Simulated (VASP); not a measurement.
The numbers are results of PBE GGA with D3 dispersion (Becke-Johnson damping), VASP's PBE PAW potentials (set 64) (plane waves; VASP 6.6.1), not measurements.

VASP input:

File KPOINTS:
```
Automatic mesh
0
Gamma
12 12 1
0 0 0
```

**POSCAR**
```
Bi2Te3, 3 layers
1.0
  4.3800000000   0.0000000000   0.0000000000
 -2.1900000000   3.7931910000   0.0000000000
  0.0000000000   0.0000000000  43.8475330000
Bi Te
6 9
direct
  0.3333330000   0.6666670000   0.2218540000
  0.0000000000   0.0000000000   0.4536420000
  0.0000000000   0.0000000000   0.3145700000
  0.6666670000   0.3333330000   0.6854300000
  0.6666670000   0.3333330000   0.5463580000
  0.3333330000   0.6666670000   0.7781460000
  0.0000000000   0.0000000000   0.1824500000
  0.6666670000   0.3333330000   0.2682120000
  0.3333330000   0.6666670000   0.3539740000
  0.6666670000   0.3333330000   0.4142380000
  0.3333330000   0.6666670000   0.5000000000
  0.0000000000   0.0000000000   0.5857620000
  0.3333330000   0.6666670000   0.6460260000
  0.0000000000   0.0000000000   0.7317880000
  0.6666670000   0.3333330000   0.8175500000
```

**INCAR**
```
SYSTEM = Bi2Te3, 3 layers
PREC = Normal; ENCUT = 400; LREAL = .FALSE.
LASPH = .TRUE.; SYMPREC = 1E-4
EDIFF = 1E-5; NELM = 100; NELMIN = 4
ALGO = Normal; LMAXMIX = 4
ISMEAR = 0; SIGMA = 0.05
GGA = PE; IVDW = 12
IBRION = 2; NSW = 60; ISIF = 4
EDIFFG = -0.03
LWAVE = .TRUE.; LCHARG = .FALSE.
```

POTCAR, in this order: Bi_d Te (PBE.64 set). Program: vasp_std.

Question: What will the output report for the number of irreducible k-points (NKPTS), largest plane-wave count, number of space-group operations, FFT grid (NGX, NGY, NGZ)?

Answer: 
```json
{
 "number of irreducible k-points (NKPTS)": "19",
 "largest_plane_wave_count": "13341",
 "number_of_space_group_operations": "12",
 "FFT grid (NGX, NGY, NGZ)": "24 × 24 × 216"
}
```

The cell is a sheet with vacuum, built from Bi2Te3 (tetradymite).
